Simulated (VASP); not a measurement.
# BPt2 (P-6m2) in VASP: vibrations by perturbation theory with PBE

Aim: the vibrations by perturbation theory of BPt2 with PBE.

Program: VASP 6.6.1. These are calculated values, not measurements. Logs are shortened: lines on timing, memory, paths and dates and some standing lists are left out, and cuts for length are marked.

## Step 1: The cell of the first run

The structure is hexagonal, space group P-6m2 (No. 187). Conventional cell: a = 2.921 Å, b = 2.921 Å, c = 5.447 Å, α = 90.00°, β = 90.00°, γ = 120.00°. Within 3.0 Å of B (site symmetry -6m2) lie 6 Pt at 2.19 Å and 6 B at 2.92 Å. Within 3.0 Å of Pt (site symmetry 3m) lie 3 B at 2.19 Å and 8 Pt at 2.66 to 2.92 Å.

## Step 2: Vibrations by perturbation theory, PBE

Contents of INCAR:

```
SYSTEM = BPt2
ALGO = Normal
EDIFF = 1E-8
ENCUT = 500
GGA = PE
GGA_COMPAT = .False.
IBRION = 8
ISIF = 2
ISMEAR = -1
LASPH = .True.
LCHARG = .False.
LREAL = .False.
LWAVE = .False.
NBANDS = 18
NELM = 120
NSW = 1
PREC = Accurate
SIGMA = 0.15
```

Contents of KPOINTS:

```
k-points
0
Gamma
  18 18 8
  0 0 0
```

Contents of POSCAR:

```
BPt2
1.0
    2.9210423181      0.0000000000      0.0000000000
   -1.4605211591      2.5296968530      0.0000000000
    0.0000000000      0.0000000000      5.4472187590
B Pt
1 2
Direct
    0.6666666667      0.3333333333      0.0000000000
    0.3333333333      0.6666666667      0.2562324825
    0.3333333333      0.6666666667      0.7437675175
```

Potentials or basis: VASP PAW PBE potentials, release 64 (B, Pt).

On the command line:

```console
$ cat potpaw_PBE.64/B/POTCAR potpaw_PBE.64/Pt/POTCAR > POTCAR
$ mpirun -np 1 vasp_std > vasp.out
```

OUTCAR:

```text
SYSTEM = BPt2
   EDIFF = 1E-8
   ENCUT = 500
   GGA = PE
   IBRION = 8
   ISIF = 2
   ISMEAR = -1
   LASPH = .True.
   LREAL = .False.
   NELM = 120
   NSW = 1
   PREC = Accurate

 ion  position               nearest neighbor table
   1  0.667  0.333  0.000-   2 2.19   3 2.19   2 2.19   3 2.19   2 2.19   3 2.19
   2  0.333  0.667  0.256-   1 2.19   1 2.19   1 2.19   3 2.66   3 2.79
   3  0.333  0.667  0.744-   1 2.19   1 2.19   1 2.19   2 2.66   2 2.79

  LATTYP: Found a hexagonal cell.
 ALAT       =     2.9210423181
 C/A-ratio  =     1.8648202134

  Lattice vectors:

 A1 = (   2.9210423181,   0.0000000000,   0.0000000000)
 A2 = (  -1.4605211591,   2.5296968530,   0.0000000000)
 A3 = (   0.0000000000,   0.0000000000,   5.4472187590)

Analysis of symmetry for initial positions (statically):
=====================================================================
 Subroutine PRICEL returns:
 Original cell was already a primitive cell.

 Routine SETGRP: Setting up the symmetry group for a
 hexagonal supercell.

 Subroutine GETGRP returns: Found 12 space group operations
 (whereof 12 operations were pure point group operations)
 out of a pool of 24 trial point group operations.

The static configuration has the point symmetry D_3h.

Analysis of symmetry for dynamics (positions and initial velocities):
=====================================================================
 Subroutine PRICEL returns:
 Original cell was already a primitive cell.

 Routine SETGRP: Setting up the symmetry group for a
 hexagonal supercell.

 Subroutine GETGRP returns: Found 12 space group operations
 (whereof 12 operations were pure point group operations)
 out of a pool of 24 trial point group operations.

The dynamic configuration has the point symmetry D_3h.

 Subroutine INISYM returns: Found 12 space group operations
 (whereof 12 operations are pure point group operations),
 and found     1 'primitive' translations

----------------------------------------------------------------------------------------

                                     Primitive cell

  volume of cell :      40.2514

  direct lattice vectors                    reciprocal lattice vectors
     2.921042318  0.000000000  0.000000000     0.342343551  0.197652141  0.000000000
    -1.460521159  2.529696853  0.000000000     0.000000000  0.395304283  0.000000000
     0.000000000  0.000000000  5.447218759     0.000000000  0.000000000  0.183579923

  length of vectors
     2.921042318  2.921042318  5.447218759     0.395304283  0.395304283  0.183579923

  position of ions in fractional coordinates (direct lattice)
     0.666666667  0.333333333  0.000000000
     0.333333333  0.666666667  0.256232483
     0.333333333  0.666666667  0.743767517

  ion indices of the primitive-cell ions
   primitive index   ion index
                 1           1
                 2           2
                 3           3

----------------------------------------------------------------------------------------

 KPOINTS: k-points

Automatic generation of k-mesh.
 Grid dimensions read from file:
 generate k-points for:   18   18    8

 Generating k-lattice:

  Cartesian coordinates                     Fractional coordinates (reciprocal lattice)
     0.019019086  0.010980675  0.000000000     0.055555556  0.000000000  0.000000000
     0.000000000  0.021961349  0.000000000     0.000000000  0.055555556  0.000000000
     0.000000000  0.000000000  0.022947490     0.000000000  0.000000000  0.125000000

  Length of vectors
     0.021961349  0.021961349  0.022947490

  Shift w.r.t. Gamma in fractional coordinates (k-lattice)
     0.000000000  0.000000000  0.000000000

 Subroutine IBZKPT returns following result:
 ===========================================

 Found    185 irreducible k-points:

 Following reciprocal coordinates:
            Coordinates               Weight
  0.000000  0.000000  0.000000      1.000000
  0.055556  0.000000  0.000000      6.000000
  0.111111  0.000000  0.000000      6.000000
[... 35 lines left out ...]
   LNONCOLLINEAR =      F non collinear calculations
   LSORBIT =      F    spin-orbit coupling
   LASPH  =      T    aspherical Exc in radial PAW
   ENCUT  =  500.0 eV  36.75 Ry    6.06 a.u.   5.33  5.33  9.93*2*pi/ulx,y,z
   NELM   =    120;   NELMIN=  2; NELMDL= -5     # of ELM steps
   EDIFF  = 0.1E-07   stopping-criterion for ELM
   LREAL  =      F    real-space projection
   EDIFFG = 0.1E-06   stopping-criterion for IOM
   NSW    =      1    number of steps for IOM
   IBRION =      8    ionic relax: 0-MD 1-quasi-New 2-CG
   NFREE  =      0    steps in history (QN), initial steepest desc. (CG)
   ISIF   =      2    stress and relaxation
   ISYM   =      2    0-nonsym 1-usesym 2-fastsym
   POTIM  = 0.5000    time-step for ionic-motion
   TEBEG  =    0.0;   TEEND  =   0.0 temperature during run
   PSTRESS=    0.0 pullay stress
   NELECT =      23.0000    total number of electrons
   NUPDOWN=      -1.0000    fix difference up-down
   EMIN   =  10.00;   EMAX   =-10.00  energy-range for DOS
   EFERMI =   0.00;   METHOD = LEGACY
   ISMEAR =    -1;   SIGMA  =   0.15  broadening in eV -4-tet -1-fermi 0-gaus
   EFERMI_NEDOS =   21; number of points for ismear=-14 and -15
   IALGO  =     38    algorithm
   IMIX   =      4    mixing-type and parameters
     AMIX     =   0.40;   BMIX     =  1.00
     AMIX_MAG =   1.60;   BMIX_MAG =  1.00
  volume/ion in A,a.u.               =      13.42        90.54
  Fermi-wavevector in a.u.,A,eV,Ry     =   1.358492  2.567177 25.109556  1.845500
  Thomas-Fermi vector in A             =   2.485321
   LORBIT       =      0    0 simple, 1 ext, 2 COOP (PROOUT), +10 PAW based schemes
   GGA     = PE    functional components
   LHFCALC =     F    Hartree Fock is set to
   AEXX    =    0.0000 exact exchange contribution
   IVDW    =     0    specifies the selected vdW correction
   LEPSILON=     F    determine dielectric tensor
   LRPA    =     F    only Hartree local field effects (RPA)
 non-spin polarized calculation
  energy-cutoff  :      500.00
  volume of cell :       40.25
 maximum number of plane-waves:      1052
 NGX is ok and might be reduce to    24
   NGX = 11   NGY = 11   NGZ = 19

--------------------------------------- Ionic step        1  -------------------------------------------

 number of electron      23.0000001 magnetization

 Free energy of the ion-electron system (eV)
  ---------------------------------------------------
  ext. energy  EPLUGINS =         0.00000000
  ---------------------------------------------------
  free energy    TOTEN  =       -19.49447570 eV

  energy without entropy =      -19.39167957  energy(sigma->0) =      -19.44307763

 E-fermi :   9.4399     XC(G=0): -12.6690

 val. band max:        9.4378952285   @ k =   0.3889   0.1111   0.3750
 cond. band min:       9.4451451339   @ k =   0.2778   0.2778   0.1250
 fundamental gap:      0.0072499055
 Fermi energy:         9.4398956495

 k-point     1 :       0.0000    0.0000    0.0000
  band No.  band energies     occupation
      1      -2.4403      2.00000
      2       1.6755      2.00000
      3       3.2913      2.00000
      4       4.9089      2.00000
      5       4.9089      2.00000
      6       5.8047      2.00000
[... 481 lines left out ...]
      5       4.5063      2.00000
      6       5.9652      2.00000
[... 10 lines left out ...]
     17      18.4143      0.00000
     18      21.2109      0.00000

 [... further k-points ...]
[... 5 lines left out ...]
  --------------------------------------------------------------------------------------
  -------------------------------------------------------------------------------------
  Total       -0.0255056     -0.0255056     -0.0407254      0.0000000     -0.0000000      0.0000000
  in kB       -1.0152305     -1.0152305     -1.6210437      0.0000000     -0.0000000      0.0000000
  external PRESSURE =      -1.2171683 kB  Pullay stress =       0.0000000 kB

 VOLUME and BASIS-vectors are now :
 -----------------------------------------------------------------------------
  energy-cutoff  :      500.00
  volume of cell :       40.25
      direct lattice vectors                 reciprocal lattice vectors
     2.921042318  0.000000000  0.000000000     0.342343551  0.197652141  0.000000000
    -1.460521159  2.529696853  0.000000000     0.000000000  0.395304283  0.000000000
     0.000000000  0.000000000  5.447218759     0.000000000  0.000000000  0.183579923

 POSITION                                       TOTAL-FORCE (eV/Angst)
 -----------------------------------------------------------------------------------
      1.46052      0.84323      0.00000        -0.000000      0.000000      0.000000
     -0.00000      1.68646      1.39575        -0.000000     -0.000000      0.016704
     -0.00000      1.68646      4.05146         0.000000     -0.000000     -0.016704
 -----------------------------------------------------------------------------------
    total drift:                                0.000000     -0.000000     -0.000000

  FREE ENERGIE OF THE ION-ELECTRON SYSTEM (eV)
  ---------------------------------------------------
  free  energy   TOTEN  =       -19.4944757017 eV

  energy  without entropy=      -19.3916795657  energy(sigma->0) =      -19.44307763

[... ionic steps 2 to 3 ...]

--------------------------------------- Ionic step        4  -------------------------------------------

------------------------ aborting loop because EDIFF is reached ----------------------------------------
[... 11 lines left out ...]
[... ionic steps 8 to 8 ...]

--------------------------------------- Ionic step        9  -------------------------------------------

 Free energy of the ion-electron system (eV)
  ---------------------------------------------------
  ---------------------------------------------------
  free energy    TOTEN  =        -0.28072205 eV

  energy without entropy =       -0.28074321

------------------------ aborting loop because EDIFF is reached ----------------------------------------

 INTERNAL STRAIN TENSOR  FOR ION    2  DIRECTION 3   (eV/Angst):
 -----------------------------------------------------------------------------
    -9.52729  0.00000  0.00000
     0.00000 -9.52729 -0.00000
    -0.00000  0.00000 -9.79030

 INTERNAL STRAIN TENSOR FOR ION    3 for displacements in x,y,z  (eV/Angst):
          X           Y           Z          XY          YZ          ZX
  --------------------------------------------------------------------------------
  x     0.00000    -0.00000    -0.00000    -2.49087    -0.00000     5.13208
  y    -2.49087     2.49087     0.00000    -0.00000     0.83079    -0.00000
  z     9.52729     9.52729     9.79030    -0.00000     0.00000     0.00000

 SECOND DERIVATIVES (NOT SYMMETRIZED)
 ------------------------------------
               1X          1Y          1Z          2X          2Y          2Z          3X          3Y          3Z
  1X    -7.728595    0.000000    0.000000    3.864297   -0.000000    0.000000    3.864297   -0.000000   -0.000000
  1Y     0.000000   -7.728595    0.000000   -0.000000    3.864297   -0.000000   -0.000000    3.864297    0.000000
  1Z    -0.000000    0.000000  -10.778887    0.000000    0.000000    5.389444   -0.000000    0.000000    5.389444
  2X     3.864577   -0.000000    0.000000   -4.251103    0.000000    0.000000    0.386526   -0.000000   -0.000000
  2Y    -0.000000    3.864577   -0.000000    0.000000   -4.251103   -0.000000   -0.000000    0.386526    0.000000
  2Z     0.000000    0.000000    5.373451    0.000000   -0.000000  -19.233670    0.000000    0.000000   13.860219
  3X     3.864577   -0.000000    0.000000    0.386526   -0.000000    0.000000   -4.251103    0.000000   -0.000000
  3Y    -0.000000    3.864577    0.000000   -0.000000    0.386526   -0.000000    0.000000   -4.251103    0.000000
  3Z    -0.000000    0.000000    5.373451    0.000000   -0.000000   13.860219   -0.000000   -0.000000  -19.233670

 Eigenvectors and eigenvalues of the dynamical matrix
 ----------------------------------------------------

   1 f  =   15.824227 THz    99.426550 2PiTHz  527.839393 cm-1    65.443715 meV
             X         Y         Z           dx          dy          dz
      1.460521  0.843232  0.000000     0.000000   -0.000000    0.986466
     -0.000000  1.686465  1.395754    -0.000000    0.000000   -0.115940
     -0.000000  1.686465  4.051464    -0.000000    0.000000   -0.115940
[... 43 lines left out ...]
   9 f/i=    0.003803 THz     0.023896 2PiTHz    0.126863 cm-1     0.015729 meV
             X         Y         Z           dx          dy          dz
      1.460521  0.843232  0.000000    -0.000000   -0.000000    0.163964
     -0.000000  1.686465  1.395754    -0.000000   -0.000000    0.697537
     -0.000000  1.686465  4.051464    -0.000000   -0.000000    0.697537

--------------------------------------------------------------------------------------------------------

 ELASTIC MODULI CONTR FROM IONIC RELAXATION (kBar)
 Direction    XX          YY          ZZ          XY          YZ          ZX
 --------------------------------------------------------------------------------
 XX        -399.2458    -37.4516   -224.3763      0.0000      0.0000     -0.0000
 YY         -37.4516   -399.2458   -224.3763      0.0000     -0.0000      0.0000
 ZZ        -224.3763   -224.3763   -230.5704      0.0000     -0.0000     -0.0000
 XY           0.0000      0.0000      0.0000   -180.8971     -0.0000      0.0000
 YZ           0.0000     -0.0000     -0.0000     -0.0000    -11.8481      0.0000
 ZX          -0.0000      0.0000     -0.0000      0.0000      0.0000   -452.1164
 --------------------------------------------------------------------------------
```

It took 48 min on 1 thread of Intel Xeon 8259CL, shared host; peak memory 1.7 GiB.

Results:

```
Highest phonon frequency at Γ : 528 cm⁻¹
```

Phonon frequencies in cm⁻¹ (negative: imaginary):
```tsv
q point	frequencies
(0.000, 0.000, 0.000)	0 0 0 80 80 215 447 447 528
```

Caveat: spin-orbit coupling is left out, which moves the levels of the heavy elements.
